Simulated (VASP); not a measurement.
All values below come from LDA (Ceperley-Alder, Perdew-Zunger), VASP's LDA PAW potentials (set 64) (plane waves; VASP 6.6.1).

The input files of a VASP run:

### KPOINTS
```
Automatic mesh
0
Gamma
15 15 11
0 0 0
```

**INCAR**
```
# general
SYSTEM  = CoPt
PREC    = Accurate
ENCUT   = 520
LREAL   = F
LASPH   = T

# electronic loop
EDIFF   = 1E-7
NELM    = 100
ALGO    = Normal
LMAXMIX = 6

# smearing
ISMEAR  = -5

# spin
ISPIN   = 2
MAGMOM  = 1.7 0.4

# ions
ISIF    = 2

# output
LWAVE   = F
LCHARG  = T
LORBIT  = 11
NEDOS   = 601
```

POSCAR:
```
CoPt
1
    2.6373218706     0.0000000000    -0.0000000000
    0.0000000000     2.6373218706     0.0000000000
    0.0000000000     0.0000000000     3.6189404752
Co Pt
1 1
Direct
  0.0000000000   0.0000000000   0.0000000000
  0.5000000000   0.5000000000   0.5000000000
```

POTCAR, in this order: Co Pt (LDA.64 set). Program: vasp_std.

What will the output report for the number of irreducible k-points (NKPTS), largest plane-wave count, number of space-group operations, FFT grid (NGX, NGY, NGZ)?

```
Quantity                                      Result
--------------------------------------  ------------
number of irreducible k-points (NKPTS)           216
largest plane-wave count                         690
number of space-group operations                  16
FFT grid (NGX, NGY, NGZ)                20 × 20 × 28
```

The compound is CoPt in the L1_0 structure. It was relaxed first, which changed the volume by -6 %.
